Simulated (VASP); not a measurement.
# NbTe2 in VASP: further runs

One slab, NbTe2, is run at these levels: PBE+D3(BJ); tasks: single point, relaxation of the atoms.

All numbers are computed with VASP 6.6.1; they aren't measurements. Logs are shortened: lines on timing, memory, paths and dates and some standing lists are left out, and cuts for length are marked.

### 1 Starting point

The cell holds a slab with vacuum, 3 atoms: a = 3.594 Å, b = 3.594 Å, c = 32.000 Å, α = 90.00°, β = 90.00°, γ = 120.00°.

The cell was built by a generator and needn't be a form met in nature.

### 2 Single point, PBE+D3(BJ)

Contents of INCAR:

```
ALGO     = Fast           # electronic algorithm
DIPOL    = 0.5 0.5 0.500
EDIFF    = 1E-6           # SCF threshold, eV
ENCUT    = 520            # plane-wave cutoff, eV
GGA      = PE             # functional
IDIPOL   = 3            
ISIF     = 2              # what is computed and relaxed
ISMEAR   = 0              # smearing method
IVDW     = 12             # dispersion correction
LASPH    = True           # aspherical terms in the spheres
LCHARG   = False          # write CHGCAR
LDIPOL   = True         
LREAL    = False          # projectors in reciprocal space
LWAVE    = False          # write WAVECAR
NBANDS   = 20             # bands
NELM     = 100            # most SCF steps
PREC     = Accurate       # precision mode
SIGMA    = 0.1            # smearing width, eV
```

Contents of KPOINTS:

```
k-points
0
Gamma
  15 15 1
```

Contents of POSCAR:

```
NbTe2
1.0
    3.5942020405      0.0000000000      0.0000000000
   -1.7971010203      3.1126702734      0.0000000000
    0.0000000000      0.0000000000     32.0000000000
Nb Te
1 2
Direct
    0.0000000000      0.0000000000      0.5000000000
    0.3333333333      0.6666666667      0.5586399659
    0.6666666667      0.3333333333      0.4413600341
```

Potentials or basis: VASP PAW PBE potentials, release 64 (Nb_sv, Te).

Started as:

```sh
> cat potpaw_PBE.64/Nb_sv/POTCAR potpaw_PBE.64/Te/POTCAR > POTCAR
> mpirun -np 1 vasp_std > vasp.out
```

OUTCAR:

```text
EDIFF = 1E-6
   ENCUT = 520
   GGA = PE
   ISIF = 2
   ISMEAR = 0
   IVDW = 12
   LASPH = True
   LREAL = False
   NELM = 100
   PREC = Accurate
 IVDW          = 12

 ion  position               nearest neighbor table
   1  0.000  0.000  0.500-   2 2.80   3 2.80   3 2.80   2 2.80   3 2.80   2 2.80
   2  0.333  0.667  0.559-   1 2.80   1 2.80   1 2.80
   3  0.667  0.333  0.441-   1 2.80   1 2.80   1 2.80

  LATTYP: Found a hexagonal cell.
 ALAT       =     3.5942020405
 C/A-ratio  =     8.9032279319

  Lattice vectors:

 A1 = (   3.5942020405,   0.0000000000,   0.0000000000)
 A2 = (  -1.7971010203,   3.1126702734,   0.0000000000)
 A3 = (   0.0000000000,   0.0000000000,  32.0000000000)

Analysis of symmetry for initial positions (statically):
=====================================================================
 Subroutine PRICEL returns:
 Original cell was already a primitive cell.

 Routine SETGRP: Setting up the symmetry group for a
 hexagonal supercell.

 Subroutine GETGRP returns: Found 12 space group operations
 (whereof 12 operations were pure point group operations)
 out of a pool of 24 trial point group operations.

The static configuration has the point symmetry D_3d.

Analysis of symmetry for dynamics (positions and initial velocities):
=====================================================================
 Subroutine PRICEL returns:
 Original cell was already a primitive cell.

 Routine SETGRP: Setting up the symmetry group for a
 hexagonal supercell.

 Subroutine GETGRP returns: Found 12 space group operations
 (whereof 12 operations were pure point group operations)
 out of a pool of 24 trial point group operations.

The dynamic configuration has the point symmetry D_3d.

 Subroutine INISYM returns: Found 12 space group operations
 (whereof 12 operations are pure point group operations),
 and found     1 'primitive' translations

----------------------------------------------------------------------------------------

                                     Primitive cell

  volume of cell :     358.0021

  direct lattice vectors                    reciprocal lattice vectors
     3.594202040  0.000000000  0.000000000     0.278225873  0.160633783  0.000000000
    -1.797101020  3.112670273  0.000000000     0.000000000  0.321267565  0.000000000
     0.000000000  0.000000000 32.000000000     0.000000000  0.000000000  0.031250000

  length of vectors
     3.594202040  3.594202041 32.000000000     0.321267565  0.321267565  0.031250000

  position of ions in fractional coordinates (direct lattice)
     0.000000000  0.000000000  0.500000000
     0.333333333  0.666666667  0.558639966
     0.666666667  0.333333333  0.441360034

  ion indices of the primitive-cell ions
   primitive index   ion index
                 1           1
                 2           2
                 3           3

----------------------------------------------------------------------------------------

 KPOINTS: k-points

Automatic generation of k-mesh.
 Grid dimensions read from file:
 generate k-points for:   15   15    1

 Generating k-lattice:

  Cartesian coordinates                     Fractional coordinates (reciprocal lattice)
     0.018548392  0.010708919  0.000000000     0.066666667  0.000000000  0.000000000
     0.000000000  0.021417838  0.000000000     0.000000000  0.066666667  0.000000000
     0.000000000  0.000000000  0.031250000     0.000000000  0.000000000  1.000000000

  Length of vectors
     0.021417838  0.021417838  0.031250000

  Shift w.r.t. Gamma in fractional coordinates (k-lattice)
     0.000000000  0.000000000  0.000000000

 Subroutine IBZKPT returns following result:
 ===========================================

 Found     27 irreducible k-points:

 Following reciprocal coordinates:
            Coordinates               Weight
  0.000000  0.000000  0.000000      1.000000
  0.066667  0.000000  0.000000      6.000000
  0.133333  0.000000  0.000000      6.000000
  0.200000  0.000000  0.000000      6.000000
  0.266667  0.000000  0.000000      6.000000
  0.333333  0.000000  0.000000      6.000000
[... 16 lines left out ...]
  0.333333  0.200000  0.000000     12.000000
  0.400000  0.200000  0.000000      6.000000
 [... further k-points ...]
   k-points           NKPTS =     27   k-points in BZ     NKDIM =     27   number of bands    NBANDS=     20
   number of dos      NEDOS =    301   number of ions     NIONS =      3
   total plane-waves  NPLWV = 188160
   dimension x,y,z NGX =    28 NGY =   28 NGZ =  240
   dimension x,y,z NGXF=    56 NGYF=   56 NGZF=  480
   ions per type =               1   2
   NGX,Y,Z   is equivalent  to a cutoff of  12.95, 12.95, 12.47 a.u.
   NGXF,Y,Z  is equivalent  to a cutoff of  25.90, 25.90, 24.94 a.u.
 SYSTEM =  unknown system
   PREC   = accura    normal or accurate (medium, high low for compatibility)
   ISTART =      0    job   : 0-new  1-cont  2-samecut
   ICHARG =      2    charge: 1-file 2-atom 10-const
   ISPIN  =      1    spin polarized calculation?
   LNONCOLLINEAR =      F non collinear calculations
   LSORBIT =      F    spin-orbit coupling
   LASPH  =      T    aspherical Exc in radial PAW
   ENCUT  =  520.0 eV  38.22 Ry    6.18 a.u.   6.68  6.68 59.50*2*pi/ulx,y,z
   NELM   =    100;   NELMIN=  2; NELMDL= -5     # of ELM steps
   EDIFF  = 0.1E-05   stopping-criterion for ELM
   LREAL  =      F    real-space projection
   EDIFFG = 0.1E-04   stopping-criterion for IOM
   NSW    =      0    number of steps for IOM
   IBRION =     -1    ionic relax: 0-MD 1-quasi-New 2-CG
   NFREE  =      0    steps in history (QN), initial steepest desc. (CG)
   ISIF   =      2    stress and relaxation
   ISYM   =      2    0-nonsym 1-usesym 2-fastsym
   POTIM  = 0.5000    time-step for ionic-motion
   TEBEG  =    0.0;   TEEND  =   0.0 temperature during run
   PSTRESS=    0.0 pullay stress
   NELECT =      25.0000    total number of electrons
   NUPDOWN=      -1.0000    fix difference up-down
   EMIN   =  10.00;   EMAX   =-10.00  energy-range for DOS
   EFERMI =   0.00;   METHOD = LEGACY
   ISMEAR =     0;   SIGMA  =   0.10  broadening in eV -4-tet -1-fermi 0-gaus
   EFERMI_NEDOS =   21; number of points for ismear=-14 and -15
   IALGO  =     68    algorithm
   IMIX   =      4    mixing-type and parameters
     AMIX     =   0.40;   BMIX     =  1.00
     AMIX_MAG =   1.60;   BMIX_MAG =  1.00
  volume/ion in A,a.u.               =     119.33       805.31
  Fermi-wavevector in a.u.,A,eV,Ry     =   0.674155  1.273968  6.183640  0.454485
  Thomas-Fermi vector in A             =   1.750789
   LORBIT       =      0    0 simple, 1 ext, 2 COOP (PROOUT), +10 PAW based schemes
   GGA     = PE    functional components
   LHFCALC =     F    Hartree Fock is set to
   AEXX    =    0.0000 exact exchange contribution
   IVDW    =    12    specifies the selected vdW correction
   LEPSILON=     F    determine dielectric tensor
   LRPA    =     F    only Hartree local field effects (RPA)
 non-spin polarized calculation
 RMM-DIIS sequential band-by-band and
 Gauss-broadening in eV      SIGMA  =   0.10
  energy-cutoff  :      520.00
  volume of cell :      358.00
 maximum number of plane-waves:      9719
 NGX is ok and might be reduce to    28
   NGX = 13   NGY = 13   NGZ =119

 dipolmoment           0.000000      0.000000      0.000000 electrons x Angstroem

 number of electron      25.0000002 magnetization

 dipolmoment           0.000000      0.000000     -0.000000 electrons x Angstroem

 Free energy of the ion-electron system (eV)
  ---------------------------------------------------
  ext. energy  EPLUGINS =         0.00000000
  ---------------------------------------------------
  free energy    TOTEN  =       -17.74094334 eV

  energy without entropy =      -17.73158643  energy(sigma->0) =      -17.73626489

 E-fermi :  -1.7967     XC(G=0):  -2.6407

 val. band max:       -1.8240276157   @ k =   0.1333   0.1333   0.0000
 cond. band min:      -1.7853334711   @ k =   0.0667   0.0000   0.0000
 fundamental gap:      0.0386941447
 Fermi energy:        -1.7967098719

 k-point     1 :       0.0000    0.0000    0.0000
  band No.  band energies     occupation
      1     -57.0261      2.00000
      2     -33.0657      2.00000
      3     -33.0657      2.00000
      4     -33.0588      2.00000
      5     -14.3594      2.00000
      6     -13.5831      2.00000
[... 12 lines left out ...]
     19       2.8059      0.00000
     20       3.8907      0.00000

 k-point     2 :       0.0667    0.0000    0.0000
  band No.  band energies     occupation
      1     -57.0255      2.00000
      2     -33.0730      2.00000
      3     -33.0674      2.00000
      4     -33.0571      2.00000
      5     -14.2991      2.00000
      6     -13.5468      2.00000
[... 12 lines left out ...]
     19       2.4006      0.00000
     20       2.8884      0.00000

 k-point     3 :       0.1333    0.0000    0.0000
  band No.  band energies     occupation
      1     -57.0240      2.00000
      2     -33.0936      2.00000
      3     -33.0722      2.00000
      4     -33.0524      2.00000
      5     -14.1220      2.00000
      6     -13.4404      2.00000
[... 12 lines left out ...]
     19       2.6279      0.00000
     20       3.0983      0.00000

 k-point     4 :       0.2000    0.0000    0.0000
  band No.  band energies     occupation
      1     -57.0217      2.00000
      2     -33.1238      2.00000
      3     -33.0791      2.00000
      4     -33.0455      2.00000
      5     -13.8405      2.00000
      6     -13.2721      2.00000
[... 429 lines left out ...]
 k-point    23 :       0.3333    0.2000    0.0000
  band No.  band energies     occupation
      1     -57.0127      2.00000
      2     -33.2084      2.00000
      3     -33.1367      2.00000
      4     -33.0186      2.00000
      5     -12.4715      2.00000
      6     -12.3156      2.00000
[... 12 lines left out ...]
     19       3.9327      0.00000
     20       4.7158      0.00000

 k-point    24 :       0.4000    0.2000    0.0000
  band No.  band energies     occupation
      1     -57.0122      2.00000
      2     -33.2117      2.00000
      3     -33.1406      2.00000
      4     -33.0173      2.00000
      5     -12.4154      2.00000
      6     -12.2106      2.00000
[... 12 lines left out ...]
     19       3.6626      0.00000
     20       5.0612      0.00000

 [... further k-points ...]

------------------------ aborting loop because EDIFF is reached ----------------------------------------

 vacuum level on the upper side and lower side of the slab       (xc-potential included)        -0.007        -0.007

 Edisp (eV)   -1.18904

 E8    (eV) :    -0.5862

  FORCE on cell =-STRESS in cart. coord.  units (eV):
  Direction    XX          YY          ZZ          XY          YZ          ZX
  --------------------------------------------------------------------------------------
  -------------------------------------------------------------------------------------
  Total      -0.06954    -0.06954    -0.04593     0.00000     0.00000     0.00000
  in kB      -0.31122    -0.31122    -0.20555     0.00000     0.00000     0.00000
  external pressure =       -0.28 kB  Pullay stress =        0.00 kB

 VOLUME and BASIS-vectors are now :
 -----------------------------------------------------------------------------
  energy-cutoff  :      520.00
  volume of cell :      358.00
      direct lattice vectors                 reciprocal lattice vectors
     3.594202040  0.000000000  0.000000000     0.278225873  0.160633783  0.000000000
    -1.797101020  3.112670273  0.000000000     0.000000000  0.321267565  0.000000000
     0.000000000  0.000000000 32.000000000     0.000000000  0.000000000  0.031250000

 POSITION                                       TOTAL-FORCE (eV/Angst)
 -----------------------------------------------------------------------------------
      0.00000      0.00000     16.00000        -0.000000      0.000000      0.000000
     -0.00000      2.07511     17.87648         0.000000     -0.000000     -0.007816
      1.79710      1.03756     14.12352         0.000000      0.000000      0.007816
 -----------------------------------------------------------------------------------
    total drift:                                0.000000      0.000000     -0.000000

  FREE ENERGIE OF THE ION-ELECTRON SYSTEM (eV)
  ---------------------------------------------------
  free  energy   TOTEN  =       -18.9299846823 eV

  energy  without entropy=      -18.9206277749  energy(sigma->0) =      -18.92530623

 vacuum level on the upper side and lower side of the slab         2.769         2.769
```

Run time: 3.8 min. Hardware: 1 thread of Intel Xeon 6975P-C (Granite Rapids), shared host; peak memory 0.56 GiB.

Results:

* Free energy: -18.9300 eV
* Largest force: 0.008 eV/Å
* Band gap on the k mesh: none (metal or under the smearing width)
* Dispersion energy per atom: -0.396 eV

Forces on the atoms (eV/Å):
```
Nb   0.000  0.000  0.000
Te   0.000  0.000 -0.008
Te   0.000  0.000  0.008
```

Levels at points of the mesh, in eV from the Fermi level:
| k point | band 9 | band 10 | band 11 | band 12 | band 13 | band 14 | band 15 | band 16 | band 17 | band 18 |
| --- | --- | --- | --- | --- | --- | --- | --- | --- | --- | --- |
| (0.00, 0.00, 0.00) | -1.81 | -1.81 | -0.33 | 0.22 | 0.22 | 1.42 | 1.42 | 3.91 | 3.94 | 4.10 |

The run has no spin-orbit coupling, so splittings on Te are missing.

### 3 Single point, PBE+D3(BJ)

This run uses another cell than the first one, of 119.84 Å³/atom, 1.004 times its volume.

Contents of INCAR:

```
ALGO = Fast ; DIPOL = 0.5 0.5 0.500
EDIFF = 1E-7 ; ENCUT = 520
GGA = PE ; IDIPOL = 3
ISIF = 2 ; ISMEAR = 0
IVDW = 12 ; LASPH = T
LCHARG = F ; LDIPOL = T
LREAL = F ; LWAVE = F
NBANDS = 20 ; NELM = 100
PREC = Accurate ; SIGMA = 0.1
```

KPOINTS is that of step 2.

Contents of POSCAR:

```
NbTe2
1.0
    3.6018107001      0.0000000000      0.0000000000
   -1.8009053501      3.1192595659      0.0000000000
    0.0000000000      0.0000000000     32.0000000000
Nb Te
1 2
Direct
    0.0000000000      0.0000000000      0.5000000000
    0.3333333333      0.6666666667      0.5584469854
    0.6666666667      0.3333333333      0.4415530146
```

Potentials or basis: VASP PAW PBE potentials, release 64 (Nb_sv, Te).

Started as:

```sh
> cat potpaw_PBE.64/Nb_sv/POTCAR potpaw_PBE.64/Te/POTCAR > POTCAR
> mpirun -np 1 vasp_std > vasp.out
```

It took 4.3 min on 1 thread of Intel Xeon 6975P-C (Granite Rapids), shared host; peak memory 0.57 GiB.

It converged, with:

```
Free energy                : -18.9295 eV
Largest force              : 0.022 eV/Å
Band gap on the k mesh     : none (metal or under the smearing width)
Dispersion energy per atom : -0.395 eV
```

Forces in eV/Å, atoms in the order of the input:
```
Nb   0.000  0.000  0.000
Te   0.000  0.000  0.022
Te   0.000  0.000 -0.022
```

Levels at points of the mesh, in eV from the Fermi level:
| k point | band 9 | band 10 | band 11 | band 12 | band 13 | band 14 | band 15 | band 16 | band 17 | band 18 |
| --- | --- | --- | --- | --- | --- | --- | --- | --- | --- | --- |
| (0.00, 0.00, 0.00) | -1.84 | -1.84 | -0.31 | 0.21 | 0.21 | 1.39 | 1.39 | 3.92 | 3.93 | 3.93 |

The run has no spin-orbit coupling, so splittings on Te are missing.

(Continued in part 2 of 2.)
